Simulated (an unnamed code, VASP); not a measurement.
# InS in two plane-wave programs

One calculation is typed for both programs; each brings its own data sets. How far apart do they land? The cell is taken from a series of runs on this material, whose earlier steps may have relaxed, scaled, displaced or heated it; both programs get it as it stands.

Method: plane waves, with VASP 6.6.1 beside it; PBEsol, in the unnamed code.

## 1. Set-up

The cell holds 4 atoms: 2 In and 2 S. Its edges and angles: a = 3.729 Å, b = 3.729 Å, c = 33.700 Å, α = 90.0°, β = 90.0°, γ = 120.0°. Vacuum lies along c.

## 2. VASP: zone-centre phonons, PBEsol, pair 1

Second derivatives magnify differences that forces hide, and they need a tight electronic threshold.

Lines of VASP's logs that name or quote its potential files are left out.

File INCAR:

```
SYSTEM = InS
PREC = Accurate
ENCUT = 500
EDIFF = 1E-08
NELM = 120
ISMEAR = 0
SIGMA = 0.01
LREAL = .FALSE.
ALGO = Normal
GGA = PS
NBANDS = 25
LORBIT = 11
LWAVE = .FALSE.
LCHARG = .FALSE.
ISIF = 2
IBRION = 8
LASPH = .TRUE.
GGA_COMPAT = .FALSE.
EFERMI = MIDGAP
NELMDL = -8
KPAR = 2
```

File POSCAR:

```
InS
1.0
    3.7288751359      0.0000000000      0.0000000000
   -1.8644375679      3.2293005952      0.0000000000
    0.0000000000      0.0000000000     33.7000000000
In S
2 2
Direct
    0.3333333333      0.6666666667      0.3675143190
    0.3333333333      0.6666666667      0.2853046721
    0.6666666666      0.3333333334      0.4047511361
    0.6666666666      0.3333333334      0.2480678550
```

File KPOINTS:

```
Automatic mesh
0
Gamma
9 9 1
0 0 0
```

Potentials, in the order of the species: In_d and S (PBE family, release 64).

Command:

```console
$ mpirun -np 2 vasp_std
```

Numbers of over 12 decimals in the logs are rounded to 6 here.

Output:

```text
[banner, memory and clock lines left out]
running    2 mpi-ranks, on    1 nodes
 distrk:  each k-point on    1 cores,    2 groups
 distr:  one band on    1 cores,    1 groups

 POSCAR found type information on POSCAR InS
 POSCAR found :  2 types and       4 ions
|                                                                             |
|               ----> ADVICE to this user running VASP <----                  |
|                                                                             |
|     You enforced a specific xc type in the INCAR file but a different       |
|     [... a line on the potential file left out ...]
|     I HOPE YOU KNOW WHAT YOU ARE DOING!                                     |
|                                                                             |

 LDA part: xc-table for (Slater+PW92), standard interpolation
 POSCAR, INCAR and KPOINTS ok, starting setup
 FFT: planning ... GRIDC
 FFT: planning ... GRID_SOFT
 FFT: planning ... GRID
 WAVECAR not read
 entering main loop
       N       E                     dE             d eps       ncg     rms          rms(c)
DAV:   1     0.308523124376E+03    0.30852E+03   -0.15010E+04   664   0.116E+03
DAV:   2     0.207063347711E+02   -0.28782E+03   -0.28277E+03   728   0.293E+02
DAV:   3    -0.163479117184E+02   -0.37054E+02   -0.36703E+02   805   0.131E+02
DAV:   4    -0.174329342395E+02   -0.10850E+01   -0.10831E+01   742   0.277E+01
DAV:   5    -0.174767948551E+02   -0.43861E-01   -0.43852E-01   920   0.495E+00
DAV:   6    -0.174782877042E+02   -0.14928E-02   -0.14928E-02   919   0.744E-01
DAV:   7    -0.174783109546E+02   -0.23250E-04   -0.23250E-04   944   0.102E-01
DAV:   8    -0.174783118946E+02   -0.94004E-06   -0.94011E-06   928   0.189E-02    0.993E+00
DAV:   9    -0.167689953410E+02    0.70932E+00   -0.16664E+00   813   0.216E+01    0.636E+00
DAV:  10    -0.167484077311E+02    0.20588E-01   -0.75653E-01   915   0.695E+00    0.126E+00
DAV:  11    -0.167350264474E+02    0.13381E-01   -0.10685E-01   935   0.392E+00    0.138E+00
DAV:  12    -0.167352119242E+02   -0.18548E-03   -0.90596E-03   719   0.504E-01    0.718E-01
DAV:  13    -0.167348844445E+02    0.32748E-03   -0.19271E-03   886   0.476E-01    0.380E-01
DAV:  14    -0.167347024752E+02    0.18197E-03   -0.85098E-04   936   0.262E-01    0.111E-01
[...]
DAV:  25    -0.167349610155E+02   -0.37956E-05   -0.14102E-07   555   0.172E-03    0.141E-03
DAV:  26    -0.167349616655E+02   -0.65008E-06   -0.76455E-09   567   0.816E-04    0.864E-04
DAV:  27    -0.167349627047E+02   -0.10392E-05   -0.21726E-08   549   0.500E-04    0.256E-04
DAV:  28    -0.167349629304E+02   -0.22569E-06   -0.19525E-09   560   0.289E-04    0.266E-04
DAV:  29    -0.167349631830E+02   -0.25257E-06   -0.26047E-09   486   0.303E-04    0.245E-04
DAV:  30    -0.167349632152E+02   -0.32182E-07   -0.26274E-11   486   0.122E-04    0.259E-04
DAV:  31    -0.167349632404E+02   -0.25257E-07    0.83235E-11   424   0.113E-04    0.673E-05
DAV:  32    -0.167349632450E+02   -0.45620E-08    0.16406E-10   436   0.598E-05
   1 F= -.16734963E+02 E0= -.16734963E+02  d E =0.000000E+00
 Linear response reoptimize wavefunctions to high precision
DAV:   1    -0.167349632477E+02   -0.26448E-08    0.27752E-10   432   0.410E-05
DAV:   2    -0.167349632475E+02    0.12369E-09    0.28282E-10   403   0.168E-05
DAV:   3    -0.167349632477E+02   -0.18554E-09    0.27508E-10   366   0.120E-05
 Linear response DOF=           4
 Linear response progress:
  Degree of freedom:   1/  4
       N       E                     dE             d eps       ncg     rms          rms(c)
RMM:   1    -0.229858779126E+00   -0.22986E+00   -0.50635E-02  2919   0.463E+00
RMM:   2    -0.231622722568E+00   -0.17639E-02   -0.19662E-02  3268   0.112E+00    0.118E-01
RMM:   3    -0.231785656876E+00   -0.16293E-03   -0.26976E-03  3725   0.367E-01    0.506E-02
RMM:   4    -0.231700566549E+00    0.85090E-04   -0.25233E-04  3764   0.124E-01    0.346E-02
RMM:   5    -0.231686630001E+00    0.13937E-04   -0.30670E-05  3821   0.476E-02    0.369E-03
RMM:   6    -0.231684749512E+00    0.18805E-05   -0.13698E-08  4049   0.200E-02    0.204E-03
RMM:   7    -0.231687117856E+00   -0.23683E-05    0.46852E-07  3979   0.746E-03    0.139E-03
RMM:   8    -0.231687842078E+00   -0.72422E-06    0.17980E-06  3942   0.351E-03    0.442E-04
RMM:   9    -0.231687263729E+00    0.57835E-06    0.21591E-06  4085   0.178E-03    0.398E-04
RMM:  10    -0.231687089815E+00    0.17391E-06    0.14181E-06  4152   0.975E-04    0.122E-04
RMM:  11    -0.231687140377E+00   -0.50561E-07    0.78884E-07  4078   0.564E-04    0.126E-04
RMM:  12    -0.231686929518E+00    0.21086E-06    0.29744E-07  4108   0.318E-04    0.380E-05
RMM:  13    -0.231687015056E+00   -0.85538E-07    0.17359E-07  4180   0.193E-04    0.681E-05
RMM:  14    -0.231687036059E+00   -0.21003E-07    0.14816E-07  4395   0.122E-04    0.870E-05
RMM:  15    -0.231687005591E+00    0.30468E-07    0.10189E-07  4086   0.820E-05    0.506E-05
RMM:  16    -0.231687003525E+00    0.20659E-08    0.51430E-08  3815   0.585E-05    0.468E-05
 first order change of Fermi-energy   0.58730E-05
 force on displaced ion       1 direction 1 :  -6.134  -0.000   0.000
 Linear response progress:
  Degree of freedom:   2/  4
       N       E                     dE             d eps       ncg     rms          rms(c)
RMM:   1    -0.255345539578E+00   -0.25535E+00   -0.53871E-02   832   0.481E+00
RMM:   2    -0.257293584359E+00   -0.19480E-02   -0.24356E-02   945   0.124E+00    0.203E-01
RMM:   3    -0.257187565209E+00    0.10602E-03   -0.33364E-03  1104   0.437E-01    0.750E-02
RMM:   4    -0.256956797412E+00    0.23077E-03   -0.32423E-04  1135   0.139E-01    0.532E-02
RMM:   5    -0.256793582103E+00    0.16322E-03   -0.59963E-05  1082   0.632E-02    0.212E-02
RMM:   6    -0.256768527712E+00    0.25054E-04    0.19938E-06  1167   0.282E-02    0.857E-03
RMM:   7    -0.256798003172E+00   -0.29475E-04   -0.18120E-05  1063   0.112E-02    0.275E-03
RMM:   8    -0.256799215218E+00   -0.12120E-05   -0.10943E-05  1180   0.549E-03    0.315E-03
RMM:   9    -0.256796401217E+00    0.28140E-05    0.30175E-06  1184   0.213E-03    0.457E-03
RMM:  10    -0.256796947858E+00   -0.54664E-06   -0.99365E-07   997   0.117E-03    0.347E-03
RMM:  11    -0.256797712884E+00   -0.76503E-06    0.93958E-07  1088   0.721E-04    0.220E-03
RMM:  12    -0.256797757053E+00   -0.44169E-07    0.63471E-07  1164   0.354E-04    0.198E-03
RMM:  13    -0.256798373714E+00   -0.61666E-06    0.46851E-07  1022   0.366E-04    0.731E-04
RMM:  14    -0.256798598028E+00   -0.22431E-06    0.63184E-07  1099   0.208E-04    0.301E-04
RMM:  15    -0.256798855333E+00   -0.25731E-06   -0.10199E-07  1188   0.173E-04    0.292E-05
RMM:  16    -0.256798997593E+00   -0.14226E-06   -0.27420E-08  1175   0.151E-04    0.301E-04
RMM:  17    -0.256798973879E+00    0.23715E-07   -0.90432E-08  1176   0.801E-05    0.209E-04
RMM:  18    -0.256798939374E+00    0.34504E-07   -0.45893E-08  1184   0.600E-05    0.147E-04
RMM:  19    -0.256798884480E+00    0.54894E-07   -0.40588E-08  1186   0.539E-05    0.743E-05
RMM:  20    -0.256798851208E+00    0.33272E-07   -0.45800E-10  1201   0.456E-05    0.269E-05
RMM:  21    -0.256798844527E+00    0.66816E-08   -0.31518E-08  1231   0.386E-05    0.101E-05
 first order change of Fermi-energy   0.64553E+00
 force on displaced ion       1 direction 3 :  -0.000   0.000 -13.292
 Linear response progress:
  Degree of freedom:   3/  4
       N       E                     dE             d eps       ncg     rms          rms(c)
RMM:   1    -0.106425771970E+00   -0.10643E+00   -0.46476E-03  4284   0.192E+00
RMM:   2    -0.100823882425E+00    0.56019E-02   -0.47840E-03  3329   0.683E-01    0.173E-01
RMM:   3    -0.101628725581E+00   -0.80484E-03   -0.15309E-03  3762   0.252E-01    0.605E-02
RMM:   4    -0.101895393300E+00   -0.26667E-03   -0.23821E-04  3724   0.966E-02    0.225E-02
RMM:   5    -0.101998930054E+00   -0.10354E-03   -0.23354E-05  3907   0.313E-02    0.927E-03
RMM:   6    -0.101993054477E+00    0.58756E-05   -0.25807E-06  4009   0.953E-03    0.437E-03
RMM:   7    -0.101993999708E+00   -0.94523E-06   -0.99477E-07  3894   0.363E-03    0.116E-03
RMM:   8    -0.101998830187E+00   -0.48305E-05    0.11313E-07  4034   0.152E-03    0.451E-04
RMM:   9    -0.101999382703E+00   -0.55252E-06    0.19264E-06  4315   0.503E-04    0.306E-04
RMM:  10    -0.101998608105E+00    0.77460E-06   -0.59780E-08  3959   0.247E-04    0.506E-05
RMM:  11    -0.101998652502E+00   -0.44396E-07   -0.62975E-07  4260   0.116E-04    0.207E-05
RMM:  12    -0.101998663567E+00   -0.11066E-07    0.58330E-08  4256   0.576E-05    0.173E-05
RMM:  13    -0.101998652779E+00    0.10788E-07   -0.18907E-08  4012   0.422E-05    0.110E-05
RMM:  14    -0.101998647561E+00    0.52182E-08   -0.12095E-08  4095   0.354E-05    0.186E-06
 first order change of Fermi-energy  -0.23518E-05
 force on displaced ion       3 direction 1 :  -6.249  -0.001  -0.000
 Linear response progress:
  Degree of freedom:   4/  4
       N       E                     dE             d eps       ncg     rms          rms(c)
RMM:   1    -0.141747840943E+00   -0.14175E+00    0.30187E-02  1179   0.203E+00
RMM:   2    -0.138447601055E+00    0.33002E-02   -0.41236E-03   962   0.683E-01    0.232E-01
RMM:   3    -0.138637210698E+00   -0.18961E-03   -0.16388E-03  1118   0.300E-01    0.745E-02
RMM:   4    -0.138679592534E+00   -0.42382E-04   -0.23363E-04  1131   0.861E-02    0.372E-02
RMM:   5    -0.138683128832E+00   -0.35363E-05   -0.97959E-05  1144   0.487E-02    0.128E-02
RMM:   6    -0.138652692612E+00    0.30436E-04   -0.21148E-05  1153   0.177E-02    0.964E-03
RMM:   7    -0.138643776394E+00    0.89162E-05   -0.30630E-06  1158   0.497E-03    0.564E-03
RMM:   8    -0.138651916197E+00   -0.81398E-05   -0.14056E-06  1018   0.393E-03    0.119E-03
RMM:   9    -0.138650115904E+00    0.18003E-05   -0.54390E-07  1180   0.187E-03    0.910E-04
RMM:  10    -0.138649505798E+00    0.61011E-06   -0.25335E-07  1205   0.724E-04    0.896E-04
RMM:  11    -0.138649533129E+00   -0.27330E-07   -0.51404E-07  1226   0.254E-04    0.105E-03
 first order change of Fermi-energy  -0.95047E+00
 force on displaced ion       3 direction 3 :  -0.000   0.000  -8.343
 Linear response finished
```

OUTCAR, selected parts (step 2):

```text
ion  position               nearest neighbor table
   1  0.333  0.667  0.368-   3 2.49   3 2.49   3 2.49   2 2.77
   2  0.333  0.667  0.285-   4 2.49   4 2.49   4 2.49   1 2.77
   3  0.667  0.333  0.405-   1 2.49   1 2.49   1 2.49
   4  0.667  0.333  0.248-   2 2.49   2 2.49   2 2.49

  LATTYP: Found a hexagonal cell.
 ALAT       =     3.7288751359
 C/A-ratio  =     9.0375780287

 Subroutine GETGRP returns: Found 12 space group operations
 (whereof  6 operations were pure point group operations)

The static configuration has the point symmetry C_3v.
 The point group associated with its full space group is D_3h.

 Found     12 irreducible k-points:

   k-points           NKPTS =     12   k-points in BZ     NKDIM =     12   number of bands    NBANDS=     25

   dimension x,y,z NGX =    28 NGY =   28 NGZ =  250
   dimension x,y,z NGXF=    56 NGYF=   56 NGZF=  500

   ENCUT  =  500.0 eV  36.75 Ry    6.06 a.u.   6.80  6.80 61.44*2*pi/ulx,y,z

   NELECT =      38.0000    total number of electrons

 k-points in reciprocal lattice and weights: Automatic mesh
   0.00000000  0.00000000  0.00000000       0.012
   0.11111111  0.00000000  0.00000000       0.074
   0.22222222  0.00000000  0.00000000       0.074
   0.33333333  0.00000000  0.00000000       0.074
   0.44444444  0.00000000  0.00000000       0.074
   0.11111111  0.11111111  0.00000000       0.074
   0.22222222  0.11111111  0.00000000       0.148
   0.33333333  0.11111111  0.00000000       0.148
   0.44444444  0.11111111  0.00000000       0.074
   0.22222222  0.22222222  0.00000000       0.074
   0.33333333  0.22222222  0.00000000       0.148
   0.33333333  0.33333333  0.00000000       0.025

 average (electrostatic) potential at core
       1-103.8279       2-103.8279       3 -94.3128       4 -94.3127

  Total        2.0199353      2.0199353     -0.0389037      0.0000000      0.0000000     -0.0000000
  in kB        7.9750207      7.9750207     -0.1535980      0.0000000      0.0000000     -0.0000000
  external PRESSURE =       5.2654811 kB  Pullay stress =       0.0000000 kB

  energy-cutoff  :      500.00
  volume of cell :      405.80
      direct lattice vectors                 reciprocal lattice vectors
     3.728875136  0.000000000  0.000000000     0.268177390  0.154832288  0.000000000
    -1.864437568  3.229300595  0.000000000     0.000000000  0.309664576  0.000000000
     0.000000000  0.000000000 33.700000000     0.000000000  0.000000000  0.029673591

 POSITION                                       TOTAL-FORCE (eV/Angst)
 -----------------------------------------------------------------------------------
     -0.00000      2.15287     12.38523        -0.000000      0.000000     -0.001416
     -0.00000      2.15287      9.61477        -0.000000      0.000000      0.001416
      1.86444      1.07643     13.64011         0.000000     -0.000000      0.000756
      1.86444      1.07643      8.35989         0.000000     -0.000000     -0.000756
 -----------------------------------------------------------------------------------
    total drift:                                0.000001     -0.000001     -0.000278

 Eigenvectors and eigenvalues of the dynamical matrix
 ----------------------------------------------------

   1 f  =    9.265970 THz    58.219808 2PiTHz  309.079496 cm-1    38.320956 meV
             X         Y         Z           dx          dy          dz
     -0.000000  2.152867 12.385233    -0.000000   -0.000000    0.400321
     -0.000000  2.152867  9.614767    -0.000000   -0.000000   -0.400321
      1.864438  1.076434 13.640113     0.000000    0.000000   -0.582875
      1.864438  1.076434  8.359887     0.000000    0.000000    0.582875

   2 f  =    9.016971 THz    56.655297 2PiTHz  300.773762 cm-1    37.291177 meV
             X         Y         Z           dx          dy          dz
     -0.000000  2.152867 12.385233    -0.000000    0.000000    0.330734
     -0.000000  2.152867  9.614767    -0.000000    0.000000    0.330734
      1.864438  1.076434 13.640113     0.000000   -0.000000   -0.624992
      1.864438  1.076434  8.359887     0.000000   -0.000000   -0.624992

   3 f  =    7.768921 THz    48.813568 2PiTHz  259.143299 cm-1    32.129660 meV
             X         Y         Z           dx          dy          dz
     -0.000000  2.152867 12.385233     0.287366    0.163961   -0.000000
     -0.000000  2.152867  9.614767     0.287366    0.163961   -0.000000
      1.864438  1.076434 13.640113    -0.542792   -0.309700   -0.000000
      1.864438  1.076434  8.359887    -0.542792   -0.309700    0.000000

   4 f  =    7.768921 THz    48.813568 2PiTHz  259.143299 cm-1    32.129660 meV
             X         Y         Z           dx          dy          dz
     -0.000000  2.152867 12.385233     0.163961   -0.287366   -0.000000
     -0.000000  2.152867  9.614767     0.163961   -0.287366    0.000000
      1.864438  1.076434 13.640113    -0.309700    0.542792   -0.000000
      1.864438  1.076434  8.359887    -0.309700    0.542792   -0.000000

   5 f  =    7.705820 THz    48.417095 2PiTHz  257.038489 cm-1    31.868697 meV
             X         Y         Z           dx          dy          dz
     -0.000000  2.152867 12.385233    -0.271208   -0.154745   -0.000000
     -0.000000  2.152867  9.614767     0.271208    0.154745   -0.000000
      1.864438  1.076434 13.640113     0.551040    0.314412   -0.000000
      1.864438  1.076434  8.359887    -0.551040   -0.314412    0.000000

   6 f  =    7.705820 THz    48.417095 2PiTHz  257.038489 cm-1    31.868697 meV
             X         Y         Z           dx          dy          dz
     -0.000000  2.152867 12.385233    -0.154745    0.271208   -0.000000
     -0.000000  2.152867  9.614767     0.154745   -0.271208    0.000000
      1.864438  1.076434 13.640113     0.314412   -0.551040   -0.000000
      1.864438  1.076434  8.359887    -0.314412    0.551040   -0.000000

   7 f  =    4.074477 THz    25.600695 2PiTHz  135.909928 cm-1    16.850676 meV
             X         Y         Z           dx          dy          dz
     -0.000000  2.152867 12.385233     0.000000    0.000000   -0.582875
     -0.000000  2.152867  9.614767    -0.000000   -0.000000    0.582875
      1.864438  1.076434 13.640113    -0.000000   -0.000000   -0.400321
      1.864438  1.076434  8.359887     0.000000   -0.000000    0.400321

   8 f  =    1.281004 THz     8.048786 2PiTHz   42.729698 cm-1     5.297805 meV
             X         Y         Z           dx          dy          dz
     -0.000000  2.152867 12.385233     0.551087    0.314329   -0.000000
     -0.000000  2.152867  9.614767    -0.551087   -0.314329   -0.000000
      1.864438  1.076434 13.640113     0.271231    0.154705   -0.000000
      1.864438  1.076434  8.359887    -0.271231   -0.154705   -0.000000

   9 f  =    1.281004 THz     8.048786 2PiTHz   42.729698 cm-1     5.297805 meV
             X         Y         Z           dx          dy          dz
     -0.000000  2.152867 12.385233    -0.314329    0.551087    0.000000
     -0.000000  2.152867  9.614767     0.314329   -0.551087    0.000000
      1.864438  1.076434 13.640113    -0.154705    0.271231    0.000000
      1.864438  1.076434  8.359887     0.154705   -0.271231    0.000000

  10 f/i=    0.005070 THz     0.031855 2PiTHz    0.169115 cm-1     0.020968 meV
             X         Y         Z           dx          dy          dz
     -0.000000  2.152867 12.385233    -0.000000    0.000000   -0.624992
     -0.000000  2.152867  9.614767    -0.000000    0.000000   -0.624992
      1.864438  1.076434 13.640113    -0.000000    0.000000   -0.330734
      1.864438  1.076434  8.359887    -0.000000    0.000000   -0.330734

  11 f/i=    0.005820 THz     0.036570 2PiTHz    0.194146 cm-1     0.024071 meV
             X         Y         Z           dx          dy          dz
     -0.000000  2.152867 12.385233     0.365260   -0.507073   -0.000000
     -0.000000  2.152867  9.614767     0.365260   -0.507073   -0.000000
      1.864438  1.076434 13.640113     0.193376   -0.268455   -0.000000
      1.864438  1.076434  8.359887     0.193376   -0.268455   -0.000000

  12 f/i=    0.005820 THz     0.036570 2PiTHz    0.194146 cm-1     0.024071 meV
             X         Y         Z           dx          dy          dz
     -0.000000  2.152867 12.385233     0.507073    0.365260   -0.000000
     -0.000000  2.152867  9.614767     0.507073    0.365260   -0.000000
      1.864438  1.076434 13.640113     0.268455    0.193376   -0.000000
      1.864438  1.076434  8.359887     0.268455    0.193376   -0.000000

 ELASTIC MODULI CONTR FROM IONIC RELAXATION (kBar)
 Direction    XX          YY          ZZ          XY          YZ          ZX
 --------------------------------------------------------------------------------
 XX        -113.0825    -40.4714    -88.6141     -0.0000      0.0000      0.0000
 YY         -40.4714   -113.0825    -88.6141     -0.0000     -0.0000     -0.0000
 ZZ         -88.6141    -88.6141   -281.2791     -0.0000     -0.0000      0.0000
 XY          -0.0000     -0.0000     -0.0000    -36.3055     -0.0000      0.0000
 YZ           0.0000     -0.0000     -0.0000     -0.0000    -98.4431     -0.0000
 ZX           0.0000     -0.0000      0.0000      0.0000     -0.0000   -120.6639
 --------------------------------------------------------------------------------
```

[end of part 1 of 2]

[Lines on the potential files, build, host, timing and source positions are cut from VASP's logs without a mark.]

[Logs are printed without paths, hosts, clocks, repeated set-up lines and the standing remarks that a program may print on its own settings, such as how far it seeks lower states.]

[Hosts, paths, dates, database ids (printed as entryN), source tags and the programs' standing remarks are cut or masked in the printed files.]

[VASP runs that did not converge can be left out without a line of their own.]
